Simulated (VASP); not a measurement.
Calculation: PBEsol GGA, VASP's PBE PAW potentials (set 64) (plane waves; VASP).

A VASP calculation is set up with these files.

File POSCAR:
```
MnB2
1
    2.9408300000     0.0000000000     0.0000000000
   -1.4704150000     2.5468340000     0.0000000000
    0.0000000000     0.0000000000     3.0477390000
Mn B
1 2
Direct
  0.0000000000   0.0000000000   0.0000000000
  0.3333330000   0.6666670000   0.5000000000
  0.6666670000   0.3333330000   0.5000000000
```

KPOINTS:
```
Automatic mesh
0
Gamma
3 3 3
0.5 0.5 0.5
```

INCAR:
```
ALGO = Normal
EDIFF = 1E-6
EDIFFG = -0.01
ENCUT = 240
GGA = PS
IBRION = 2
ISIF = 3
ISMEAR = 1
LASPH = .TRUE.
LCHARG = .FALSE.
LMAXMIX = 4
LREAL = .FALSE.
LWAVE = .FALSE.
NELM = 100
NSW = 50
PREC = Accurate
SIGMA = 0.136
SYSTEM = MnB2
```

POTCAR, in this order: Mn_pv B (PBE.64 set). Program: vasp_std.

Output

File OUTCAR:
```
 ion  position               nearest neighbor table
   1  0.000  0.000  0.000-   2 2.28   3 2.28   2 2.28   3 2.28   3 2.28   3 2.28   2 2.28   2 2.28
                             3 2.28   3 2.28   2 2.28   2 2.28
   2  0.333  0.667  0.500-   3 1.70   3 1.70   3 1.70   1 2.28   1 2.28   1 2.28   1 2.28   1 2.28
                             1 2.28
   3  0.667  0.333  0.500-   2 1.70   2 1.70   2 1.70   1 2.28   1 2.28   1 2.28   1 2.28   1 2.28
                             1 2.28
  LATTYP: Found a hexagonal cell.
 ALAT       =     2.9408300000
 C/A-ratio  =     1.0363533424
 Subroutine PRICEL returns:
 Original cell was already a primitive cell.
 Subroutine GETGRP returns: Found 24 space group operations
The static configuration has the point symmetry D_6h.
The dynamic configuration has the point symmetry D_6h.
 Subroutine INISYM returns: Found 24 space group operations
 Subroutine IBZKPT returns following result:
 Found      8 irreducible k-points:

 Following reciprocal coordinates:
            Coordinates               Weight
  0.166667  0.166667  0.166667     12.000000
  0.500000  0.166667  0.166667     24.000000
 -0.166667  0.166667  0.166667     12.000000
  0.500000  0.500000  0.166667      6.000000
...
```

OSZICAR:
```
...
DAV:   4    -0.241458573860E+02    0.31011E+00   -0.68520E-01   251   0.114E+01    0.110E+00
DAV:   5    -0.241330433605E+02    0.12814E-01   -0.51427E-02   228   0.225E+00    0.408E-01
DAV:   6    -0.241320871300E+02    0.95623E-03   -0.23537E-03   218   0.612E-01    0.204E-01
DAV:   7    -0.241320728985E+02    0.14232E-04   -0.18572E-04   238   0.146E-01    0.375E-02
DAV:   8    -0.241320660453E+02    0.68532E-05   -0.86144E-06   243   0.416E-02    0.152E-02
DAV:   9    -0.241320626035E+02    0.34417E-05   -0.13933E-06   122   0.141E-02    0.134E-03
DAV:  10    -0.241320621693E+02    0.43424E-06   -0.32313E-07   104   0.547E-03
  11 F= -.24132062E+02 E0= -.24130244E+02  d E =0.103512E+00
       N       E                     dE             d eps       ncg     rms          rms(c)
DAV:   1    -0.257885562548E+02   -0.16565E+01   -0.47324E+01   213   0.776E+01    0.884E+00
DAV:   2    -0.246836275117E+02    0.11049E+01   -0.17620E+00   228   0.191E+01    0.414E+00
DAV:   3    -0.244646009081E+02    0.21903E+00   -0.86872E-01   253   0.122E+01    0.332E+00
DAV:   4    -0.243718995727E+02    0.92701E-01   -0.47339E-01   243   0.102E+01    0.930E-01
DAV:   5    -0.243616060741E+02    0.10293E-01   -0.59594E-02   228   0.197E+00    0.442E-01
DAV:   6    -0.243595054118E+02    0.21007E-02   -0.43569E-03   256   0.841E-01    0.285E-01
DAV:   7    -0.243588362941E+02    0.66912E-03   -0.15808E-03   238   0.493E-01    0.946E-02
DAV:   8    -0.243588343922E+02    0.19018E-05   -0.83781E-05   233   0.741E-02    0.651E-02
DAV:   9    -0.243588432333E+02   -0.88411E-05   -0.11727E-04   283   0.609E-02    0.182E-02
DAV:  10    -0.243588711235E+02   -0.27890E-04   -0.65461E-06   184   0.173E-02    0.499E-03
DAV:  11    -0.243588778770E+02   -0.67535E-05   -0.65395E-07   119   0.787E-03    0.635E-04
DAV:  12    -0.243588783171E+02   -0.44007E-06   -0.23721E-08   109   0.179E-03
  12 F= -.24358878E+02 E0= -.24358696E+02  d E =-.123305E+00
       N       E                     dE             d eps       ncg     rms          rms(c)
DAV:   1    -0.243674475437E+02   -0.85697E-02   -0.22196E-01   213   0.503E+00    0.752E-01
DAV:   2    -0.243612368909E+02    0.62107E-02   -0.22763E-02   248   0.114E+00    0.255E-01
DAV:   3    -0.243606315421E+02    0.60535E-03   -0.38848E-03   248   0.956E-01    0.182E-01
DAV:   4    -0.243602645287E+02    0.36701E-03   -0.76331E-04   248   0.425E-01    0.634E-02
DAV:   5    -0.243602071555E+02    0.57373E-04   -0.10531E-04   208   0.945E-02    0.193E-02
DAV:   6    -0.243602081552E+02   -0.99971E-06   -0.99029E-06   233   0.310E-02
  13 F= -.24360208E+02 E0= -.24359555E+02  d E =-.124634E+00
       N       E                     dE             d eps       ncg     rms          rms(c)
DAV:   1    -0.243799079005E+02   -0.19701E-01   -0.40412E-01   218   0.857E+00    0.137E+00
DAV:   2    -0.243753672709E+02    0.45406E-02   -0.13333E-01   233   0.581E+00    0.944E-01
DAV:   3    -0.243634809651E+02    0.11886E-01   -0.41073E-02   253   0.322E+00    0.255E-01
DAV:   4    -0.243625869019E+02    0.89406E-03   -0.23953E-03   208   0.469E-01    0.739E-02
DAV:   5    -0.243625045731E+02    0.82329E-04   -0.18022E-04   248   0.172E-01    0.330E-02
DAV:   6    -0.243625127896E+02   -0.82165E-05   -0.22169E-05   218   0.647E-02    0.640E-03
DAV:   7    -0.243625125082E+02    0.28143E-06   -0.15193E-06   137   0.182E-02
  14 F= -.24362513E+02 E0= -.24361355E+02  d E =-.230435E-02
       N       E                     dE             d eps       ncg     rms          rms(c)
DAV:   1    -0.243626562943E+02   -0.14350E-03   -0.30558E-03   218   0.750E-01    0.113E-01
DAV:   2    -0.243625953040E+02    0.60990E-04   -0.76596E-04   233   0.442E-01    0.600E-02
DAV:   3    -0.243625409535E+02    0.54350E-04   -0.19618E-04   253   0.222E-01    0.232E-02
DAV:   4    -0.243625311656E+02    0.97879E-05   -0.19025E-05   228   0.504E-02    0.508E-03
DAV:   5    -0.243625304121E+02    0.75348E-06   -0.72192E-07   119   0.869E-03
  15 F= -.24362530E+02 E0= -.24361335E+02  d E =-.232226E-02
       N       E                     dE             d eps       ncg     rms          rms(c)
DAV:   1    -0.243707019634E+02   -0.81708E-02   -0.67083E-02   218   0.427E+00    0.773E-01
DAV:   2    -0.243702541962E+02    0.44777E-03   -0.64781E-02   248   0.411E+00    0.649E-01
DAV:   3    -0.243651440130E+02    0.51102E-02   -0.17637E-02   243   0.213E+00    0.873E-02
DAV:   4    -0.243650953609E+02    0.48652E-04   -0.51649E-04   213   0.167E-01    0.301E-02
DAV:   5    -0.243650945198E+02    0.84115E-06   -0.30188E-05   246   0.700E-02    0.103E-02
DAV:   6    -0.243650986091E+02   -0.40894E-05   -0.28735E-06   213   0.179E-02    0.289E-03
DAV:   7    -0.243650984532E+02    0.15598E-06   -0.26114E-07   119   0.439E-03
  16 F= -.24365098E+02 E0= -.24364032E+02  d E =-.256804E-02
       N       E                     dE             d eps       ncg     rms          rms(c)
DAV:   1    -0.243749944430E+02   -0.98958E-02   -0.10267E-01   218   0.530E+00    0.964E-01
DAV:   2    -0.243747134493E+02    0.28099E-03   -0.10050E-01   248   0.514E+00    0.830E-01
DAV:   3    -0.243664920122E+02    0.82214E-02   -0.28276E-02   243   0.271E+00    0.111E-01
DAV:   4    -0.243664016198E+02    0.90392E-04   -0.84427E-04   213   0.214E-01    0.355E-02
DAV:   5    -0.243663984501E+02    0.31697E-05   -0.45160E-05   246   0.768E-02    0.133E-02
DAV:   6    -0.243664022685E+02   -0.38184E-05   -0.36775E-06   223   0.178E-02    0.409E-03
DAV:   7    -0.243664023506E+02   -0.82080E-07   -0.52703E-07   119   0.660E-03
  17 F= -.24366402E+02 E0= -.24365508E+02  d E =-.387194E-02
       N       E                     dE             d eps       ncg     rms          rms(c)
DAV:   1    -0.243665636413E+02   -0.16137E-03   -0.17734E-03   218   0.697E-01    0.124E-01
DAV:   2    -0.243665156574E+02    0.47984E-04   -0.15881E-03   248   0.644E-01    0.940E-02
DAV:   3    -0.243664155812E+02    0.10008E-03   -0.39217E-04   243   0.320E-01    0.140E-02
DAV:   4    -0.243664166535E+02   -0.10723E-05   -0.94506E-06   213   0.237E-02    0.457E-03
DAV:   5    -0.243664180470E+02   -0.13935E-05   -0.43897E-07   119   0.976E-03    0.149E-03
DAV:   6    -0.243664186847E+02   -0.63765E-06   -0.10367E-07   109   0.424E-03
  18 F= -.24366419E+02 E0= -.24365548E+02  d E =-.388827E-02
       N       E                     dE             d eps       ncg     rms          rms(c)
DAV:   1    -0.243664304440E+02   -0.12397E-04   -0.15703E-04   223   0.208E-01    0.370E-02
DAV:   2    -0.243664324827E+02   -0.20387E-05   -0.14037E-04   248   0.191E-01    0.279E-02
DAV:   3    -0.243664190054E+02    0.13477E-04   -0.34603E-05   243   0.951E-02    0.423E-03
DAV:   4    -0.243664180253E+02    0.98013E-06   -0.71637E-07   114   0.696E-03
  19 F= -.24366418E+02 E0= -.24365541E+02  d E =-.388761E-02
       N       E                     dE             d eps       ncg     rms          rms(c)
DAV:   1    -0.243664313990E+02   -0.12394E-04   -0.15505E-04   218   0.163E-01    0.241E-02
DAV:   2    -0.243664259945E+02    0.54045E-05   -0.30898E-05   233   0.880E-02    0.117E-02
DAV:   3    -0.243664249415E+02    0.10530E-05   -0.77150E-06   248   0.440E-02    0.534E-03
DAV:   4    -0.243664254248E+02   -0.48323E-06   -0.91967E-07   122   0.124E-02
  20 F= -.24366425E+02 E0= -.24365559E+02  d E =-.739950E-05
       N       E                     dE             d eps       ncg     rms          rms(c)
DAV:   1    -0.243664941248E+02   -0.69183E-04   -0.13920E-03   218   0.491E-01    0.724E-02
DAV:   2    -0.243664553404E+02    0.38784E-04   -0.27823E-04   233   0.264E-01    0.351E-02
DAV:   3    -0.243664408965E+02    0.14444E-04   -0.69046E-05   248   0.132E-01    0.160E-02
DAV:   4    -0.243664404327E+02    0.46377E-06   -0.88878E-06   228   0.376E-02
  21 F= -.24366440E+02 E0= -.24365605E+02  d E =-.224075E-04
```

OUTCAR:
```
------------------------ aborting loop because EDIFF is reached ----------------------------------------
  FORCE on cell =-STRESS in cart. coord.  units (eV):
  Direction    XX          YY          ZZ          XY          YZ          ZX
  --------------------------------------------------------------------------------------
  Total       -0.0149205     -0.0149205      0.0187047     -0.0000000      0.0000000      0.0000000
  in kB       -1.1965264     -1.1965269      1.4999926     -0.0000000      0.0000000      0.0000000
  external PRESSURE =      -0.2976869 kB  Pullay stress =       0.0000000 kB
  volume of cell :       19.98
      direct lattice vectors                 reciprocal lattice vectors
     2.986020054 -0.000000000 -0.000000000     0.334893933  0.193351063  0.000000000
    -1.493010027  2.585969752  0.000000000     0.000000000  0.386702126 -0.000000000
    -0.000000000  0.000000000  2.587351405     0.000000000 -0.000000000  0.386495626
 POSITION                                       TOTAL-FORCE (eV/Angst)
 -----------------------------------------------------------------------------------
      0.00000      0.00000     -0.00000         0.000000     -0.000000      0.000000
     -0.00000      1.72398      1.29368         0.000000     -0.000000      0.000000
      1.49301      0.86199      1.29368        -0.000000      0.000000     -0.000000
 -----------------------------------------------------------------------------------
    total drift:                               -0.000000      0.000000      0.000000
  FREE ENERGIE OF THE ION-ELECTRON SYSTEM (eV)
  ---------------------------------------------------
  free  energy   TOTEN  =       -24.3664404327 eV

  energy  without entropy=      -24.3639351976  energy(sigma->0) =      -24.36560535

 reached required accuracy - stopping structural energy minimisation
```
(Selected blocks of OUTCAR.)

### CONTCAR
```
MnB2
   1.00000000000000
     2.9860200543418944   -0.0000000000000000   -0.0000000000000000
    -1.4930100271709472    2.5859697517137858    0.0000000000000001
    -0.0000000000000000    0.0000000000000000    2.5873514053297724
  Mn              B
     1     2
Direct
     0.0000000000000000    0.0000000000000000    0.0000000000000000
     0.3333330000000032    0.6666669999999968    0.5000000000000000
     0.6666669999999968    0.3333330000000032    0.5000000000000000
```

At this cut-off the stress carries a Pulay error, which pulls relaxed volumes low. Energy and stress use the plane-wave basis of the starting cell.

The structure comes from a computed database's MnB2 entry (P6/mmm); how it stands against other phases isn't given here. This run relaxes it. Symmetry was kept, so distortions that lower it aren't found. The k-mesh is coarse (spacing up to 0.81 per Å, 2π included), so the numbers may not be converged in it. The run is not spin-polarised, so no magnetic state was tried. The electron count is odd and the run is not spin-polarised, which forces a metal.
